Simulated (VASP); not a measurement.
These are revPBE GGA, VASP's PBE PAW potentials (set 64) (plane waves; VASP) values and carry that method's errors.

The input files of a VASP run:

KPOINTS:
```
k-points along high-symmetry lines
10
Line-mode
Reciprocal
  0.000000   0.000000   0.000000 ! GAMMA
  0.000000   0.500000   0.000000 ! M

  0.000000   0.500000   0.000000 ! M
 -0.333333   0.666667   0.000000 ! K

 -0.333333   0.666667   0.000000 ! K
  0.000000   0.000000   0.000000 ! GAMMA

  0.000000   0.000000   0.000000 ! GAMMA
  0.000000   0.000000   0.500000 ! A

  0.000000   0.000000   0.500000 ! A
  0.000000   0.500000   0.500000 ! L

  0.000000   0.500000   0.500000 ! L
 -0.333333   0.666667   0.500000 ! H

 -0.333333   0.666667   0.500000 ! H
  0.000000   0.000000   0.500000 ! A

  0.000000   0.500000   0.500000 ! L
  0.000000   0.500000   0.000000 ! M

 -0.333333   0.666667   0.500000 ! H
 -0.333333   0.666667   0.000000 ! K
```

File POSCAR:
```
Os
1.0
  1.3807852978  -2.3915899255   0.0000000000
  1.3807852978   2.3915899255   0.0000000000
  0.0000000000   0.0000000000   4.3507980566
Os
2
Cart
  1.3807852978   0.7971982362   1.0876995142
  1.3807852978  -0.7971982362   3.2630985425
```

**INCAR**
```
LORBIT  =  11   ! lm-projected
PREC  =  Accurate
SYSTEM  =  Os
NELM  =  100
ISMEAR  =  0
LREAL  =  .False.
EDIFF  =  1E-7
ICHARG  =  11
GGA  =  RE   ! revPBE
LASPH  =  .True.   ! aspherical one-centre terms
LWAVE  =  .False.
LMAXMIX  =  6   ! l cut-off of mixed one-centre charges
ENCUT  =  520
ALGO  =  Normal
SIGMA  =  0.05   ! width (eV)
LCHARG  =  .False.
```

POTCAR, in this order: Os (PBE.64 set). Program: vasp_std. Read from the step before: CHGCAR.

The run wrote:

### OSZICAR
```
       N       E                     dE             d eps       ncg     rms          rms(c)
DAV:   1     0.109014938038E+03    0.10901E+03   -0.77481E+03  2168   0.127E+03
DAV:   2    -0.132906970235E+02   -0.12231E+03   -0.11061E+03  2272   0.398E+02
DAV:   3    -0.213777780055E+02   -0.80871E+01   -0.70801E+01  2776   0.791E+01
DAV:   4    -0.216130681211E+02   -0.23529E+00   -0.23280E+00  2300   0.136E+01
DAV:   5    -0.216166284674E+02   -0.35603E-02   -0.35593E-02  2520   0.134E+00
DAV:   6    -0.216167088480E+02   -0.80381E-04   -0.80381E-04  2504   0.176E-01
DAV:   7    -0.216167108416E+02   -0.19935E-05   -0.19922E-05  2564   0.224E-02
DAV:   8    -0.216167109308E+02   -0.89233E-07   -0.89717E-07  2168   0.362E-03
   1 F= -.21616711E+02 E0= -.21616119E+02  d E =-.118397E-02
```

### OUTCAR
```
 val. band max:        9.1953870057   @ k =   0.0000   0.2778   0.0000

 cond. band min:       9.2405231791   @ k =  -0.3333   0.6667   0.2778



 k-point     1 :       0.0000    0.0000    0.0000
  band No.  band energies     occupation
      1      -1.5720      2.00000
      2       1.5856      2.00000
      3       6.1769      2.00000
      4       6.1769      2.00000
      5       6.4554      2.00000
      6       6.9880      2.00000
      7       6.9880      2.00000
      8       7.5853      2.00000
      9       7.5853      2.00000
     10       9.1735      1.54731
     11      10.7290      0.00000
     12      10.7291      0.00000

 k-point     2 :       0.0000    0.0556    0.0000
  band No.  band energies     occupation
      1      -1.4506      2.00000
      2       1.6933      2.00000
      3       5.9070      2.00000
      4       6.2827      2.00000
      5       6.6922      2.00000
      6       6.9160      2.00000
      7       7.0865      2.00000
      8       7.4437      2.00000
      9       7.4991      2.00000
     10       8.5748      2.00000
     11      10.7890      0.00000
     12      11.5051      0.00000

 k-point     3 :       0.0000    0.1111    0.0000
  band No.  band energies     occupation
      1      -1.0960      2.00000
      2       1.9953      2.00000
      3       5.5000      2.00000
      4       6.5961      2.00000
      5       6.6954      2.00000
      6       6.8728      2.00000
      7       7.0714      2.00000
      8       7.2707      2.00000
      9       7.3775      2.00000
     10       7.9412      2.00000
     11      10.9413      0.00000
     12      12.8236      0.00000

 k-point     4 :       0.0000    0.1667    0.0000
  band No.  band energies     occupation
      1      -0.5391      2.00000
      2       2.4132      2.00000
      3       5.1104      2.00000
      4       5.9840      2.00000
      5       6.4396      2.00000
      6       6.9619      2.00000
      7       7.1043      2.00000
...
```

The density is held fixed in this step, so its total energy and stress have no physical meaning. Unless said otherwise, spin-orbit coupling is left out, though it shifts the bands of the heavy elements here.

The crystal is Os in the hcp structure, a metal: the "val. band max" and "cond. band min" lines give only the sampled levels next to the Fermi level, not the edges of a gap. That Fermi level and the occupations come from the k-points on the path alone, not from a full mesh. It was relaxed first.
